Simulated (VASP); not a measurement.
Data:

```xyz
4
Lattice="3.8485 0.0000 0.0000 0.0000 3.8678 0.0000 0.0000 0.0000 5.0526" Properties=species:S:1:pos:R:3 pbc="T T T"
Sn     1.9242     3.8678     3.8896
Sn     3.8485     1.9339     1.1630
O      1.9242     1.9339     5.0526
O      0.0000     0.0000     0.0000
```

All values below come from PBE GGA, VASP's PBE PAW potentials (set 64) (plane waves; VASP). Run with 600 eV cut-off, 6×6×4 Γ-centred mesh, Gaussian smearing of 0.050 eV, potentials Sn_d O.

Without a dispersion term in the relaxation, distances and binding between the weakly bound layers, chains or molecules are unreliable, and so is what depends on them.

Q: Predict the energy per atom (σ→0), largest force.

A: 
- energy per atom (σ→0) = -5.682 eV/atom
- largest force = 0.00209 Ry/bohr

The absolute energy has meaning only against runs of the same code, potentials and settings.

The compound is SnO in the litharge structure. This cell was strained or had an atom moved on purpose.
